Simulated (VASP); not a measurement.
# PbZrO3 (001), ZrO2 faces, 5 units in VASP, part 2 of 2

Wanted: how PbZrO3 (001), ZrO2 faces, 5 units relaxes, and what it costs to take an electron out.

VASP 6.6.1; PBE; plane waves and PAW (Zr_sv, O, Pb).

So far. Step 3 (Vacuum level and density of states): The vacuum level lies 4.50 eV above the highest filled level at the upper face; both faces agree, as the slab has next to no dipole. Step 4 (The slab in a field, field -0.1): Energy at zero smearing: -223.47864 eV.

## Step 5: The slab in a field, field 0.1

Contents of INCAR:

```
SYSTEM = Zr6Pb5O17
PREC = Normal
ENCUT = 400
EDIFF = 1E-06
NELM = 120
ISMEAR = 0
SIGMA = 0.05
LREAL = Auto
ALGO = Fast
GGA = PE
NBANDS = 116
LASPH = .TRUE.
LORBIT = 11
LWAVE = .FALSE.
LCHARG = .FALSE.
KPAR = 4
IDIPOL = 3
LDIPOL = .TRUE.
DIPOL = 0.5 0.5 0.5
EFIELD = 0.1
LVHAR = .TRUE.
```

Contents of POSCAR:

```
Zr6Pb5O17
1.0
    4.1600000000      0.0000000000      0.0000000000
    0.0000000000      4.1600000000      0.0000000000
    0.0000000000      0.0000000000     38.8000000000
Zr O Pb
6 17 5
Direct
    0.5000000000      0.5000000000      0.2333375484
    0.5000000000      0.5000000000      0.3392347527
    0.5000000000      0.5000000000      0.4462532642
    0.5000000000      0.5000000000      0.5537467358
    0.5000000000      0.5000000000      0.6607652473
    0.5000000000      0.5000000000      0.7666624516
    0.0000000000      0.5000000000      0.2312078601
    0.5000000000      0.0000000000      0.2312078601
    0.5000000000      0.5000000000      0.2833727056
    0.0000000000      0.5000000000      0.3385118841
    0.5000000000      0.0000000000      0.3385118841
    0.5000000000      0.5000000000      0.3919590548
    0.0000000000      0.5000000000      0.4460280940
    0.5000000000      0.0000000000      0.4460280940
    0.5000000000      0.5000000000      0.5000000000
    0.0000000000      0.5000000000      0.5539719060
    0.5000000000      0.0000000000      0.5539719060
    0.5000000000      0.5000000000      0.6080409452
    0.0000000000      0.5000000000      0.6614881159
    0.5000000000      0.0000000000      0.6614881159
    0.5000000000      0.5000000000      0.7166272944
    0.0000000000      0.5000000000      0.7687921399
    0.5000000000      0.0000000000      0.7687921399
    0.0000000000      0.0000000000      0.2782006766
    0.0000000000      0.0000000000      0.3906585323
    0.0000000000      0.0000000000      0.5000000000
    0.0000000000      0.0000000000      0.6093414677
    0.0000000000      0.0000000000      0.7217993234
```

Contents of KPOINTS:

```
Automatic mesh
0
Gamma
6 6 1
0 0 0
```

The projector-augmented-wave data sets are Zr_sv, O and Pb (PBE family, release 64).

On the command line:

```sh
$ mpirun -np 4 vasp_std
```

Elapsed: 3.9 min, on 4 MPI ranks of AMD EPYC 7R43, shared host; peak memory 1.9 GiB; 16 min of CPU time.

Numbers from this step:

* electronic cycles: 33
* Fermi energy: 1.322 eV
* dipole moment: 0, 0, 0.1903 e·Å

The planar average of the electrostatic potential oscillates, so the rows of the table below give means over windows of 2.12 Å about each position, cut where the curve ends. Its maxima inside the range that stand out by 2 % of the span (Å: eV): 0.4: 5.07, 10.0: -3.19, 12.0: 1.89, 14.1: -0.568, 16.3: 0.748, 18.3: 0.154, 20.5: 0.120, 22.5: 0.655, 24.7: -0.726, 26.8: 1.66, 28.8: -3.47, 32.1: 3.84. Its minima: 9.0: -13.5, 10.9: -7.77, 13.1: -13.1, 15.2: -7.51, 17.3: -13.1, 19.4: -7.52, 21.5: -13.2, 23.6: -7.64, 25.7: -13.3, 27.9: -8.04, 29.8: -13.8, 38.4: 3.26.

Zero at the Fermi level. Planar average of the electrostatic potential against height; means over each step:

| height (Å) | planar average of the electrostatic potential (eV) |
| --- | --- |
| 1.06 | 4.93 |
| 3.18 | 4.79 |
| 5.30 | 4.57 |
| 7.42 | 3.07 |
| 9.54 | -7.48 |
| 11.66 | -2.99 |
| 13.78 | -6.12 |
| 15.90 | -3.72 |
| 18.02 | -5.65 |
| 20.14 | -4.14 |
| 22.26 | -5.34 |
| 24.38 | -4.85 |
| 26.50 | -4.55 |
| 28.62 | -6.64 |
| 30.74 | -1.91 |
| 32.86 | 3.79 |
| 34.98 | 3.60 |
| 37.10 | 3.39 |

Energy at zero smearing: -223.47864 eV.

## Step 6: Putting the energies together

This step: slab, PBE; plane waves and PAW (VASP 6.6.1).

No new run; the numbers come from the runs before.

This step gave:

```yaml
polarisability_per_area_of_the_slab_or_monolayer: 1.583 Å
ionisation_potential_at_the_upper_face: 4.502 eV
```

VASP counts both for electrons: a positive EFIELD is a field along -c, and a positive dipole, in electrons times A, points along -c. Field, by row:

| EFIELD (eV/Å) | dipole along z (e Å) | energy change (eV) |
| --- | --- | --- |
| -0.1 | -0.1903 | -0.009512 |
| 0 | 0 | 0 |
| 0.1 | 0.1903 | -0.009512 |

The polarisability is the slope of the dipole against the field, as a volume for each unit of area.

## Step 7: Slab, other settings: ALGO = "Conjugate"

This step: PBE; plane waves and PAW (Zr_sv, O, Pb) (VASP 6.6.1).

The run is repeated with some settings moved, to see what they change.

Changes to INCAR since step 5:

```diff
@@ -8,3 +8,3 @@
 LREAL = Auto
-ALGO = Fast
+ALGO = Conjugate
 GGA = PE
@@ -19,3 +19,3 @@
 DIPOL = 0.5 0.5 0.5
-EFIELD = 0.1
 LVHAR = .TRUE.
+LVACPOTAV = .TRUE.
```

POSCAR is that of step 5.

KPOINTS is that of step 5.

On the command line:

```sh
$ mpirun -np 4 vasp_std
```

Elapsed: 3.9 min, on 4 MPI ranks; peak memory 3.5 GiB; 16 min of CPU time.

ALGO acts on the way to self-consistency or on speed; a fully converged result doesn't depend on them, though slow mixing can meet EDIFF with the stress still off.

Numbers from this step:

| Item | Value |
| --- | --- |
| electronic cycles | 35 |
| free energy (TOTEN) | -223.4691 eV |
| Fermi energy | 1.318 eV |
| dipole moment | 0, 0, 0 e·Å |
| vacuum levels | 5.472, 5.472 eV |
| gap on the k-mesh | 2.376 eV |
| least direct gap on the k-mesh | 2.588 eV |

Settings moved on purpose: ALGO = Conjugate.

The two runs compared:

| quantity | this run | the run it repeats | difference |
| --- | --- | --- | --- |
| energy at zero smearing (eV) | -223.47 | -223.47 | 1.6e-6 |
| free energy (TOTEN) (eV) | -223.47 | -223.47 | 1.6e-6 |
| Fermi energy (eV) | 1.3181 | 1.1876 | 0.131 |
| gap on the k-mesh (eV) | 2.3763 | 2.3764 | -1.0e-4 |
| electronic cycles | 35 | 34 | 1 |

The energy stays within 0.1 meV an atom.

## Step 8: The ladder

Times are for 4 MPI ranks of AMD EPYC 7R43, shared host. The series side by side:

| no. | run | electronic cycles | VBM (eV) | CBM (eV) | gap on the k-mesh (eV) | least direct gap on the k-mesh (eV) | time | memory (GiB) |
| --- | --- | --- | --- | --- | --- | --- | --- | --- |
| 1 | work function of the clean slab | 34 | 0.9714 | 3.348 | 2.376 | 2.588 | 4.8 min | 0.82 |
| 2 | field series | 32 | 1.023 | 3.322 | 2.299 | 2.554 | 3.7 min | 1.9 |
| 3 | field series | 33 | 1.023 | 3.322 | 2.299 | 2.554 | 3.9 min | 1.9 |
| 4 | slab, other settings | 35 | 0.972 | 3.348 | 2.376 | 2.588 | 3.9 min | 3.5 |

## Step 9: Summary of results

```json
{
  "ionisation potential of the slab": "4.50 eV",
  "polarisability per area of the slab or monolayer": "1.58 Å"
}
```

**Reading.** The ionisation potential is 4.50 eV at both faces. The slab's composition differs from the bulk's (PbZrO3). The atom that ends on top (O) moved outwards by 0.03 Å, counted from the mean of all atoms. Semilocal band edges put the ionisation potential too low and the gap too small. Spin-orbit coupling is left out, which matters for the heavy elements here. The cell in the plane was kept as given and was not relaxed here. The slab has a gap, so the level below the vacuum is counted from the highest filled level.

[Lines on the potential files, build, host, timing and source positions are cut from VASP's logs without a mark.]

[Logs are printed without paths, hosts, clocks, repeated set-up lines and the standing remarks that a program may print on its own settings, such as how far it seeks lower states.]

[Hosts, paths, dates, database ids (printed as entryN), source tags and the programs' standing remarks are cut or masked in the printed files.]

[In band tables of VASP the shares of atoms and orbitals are scaled to a sum of 1 inside the atoms' spheres.]

[Runs that stopped without an error message from VASP are left out.]
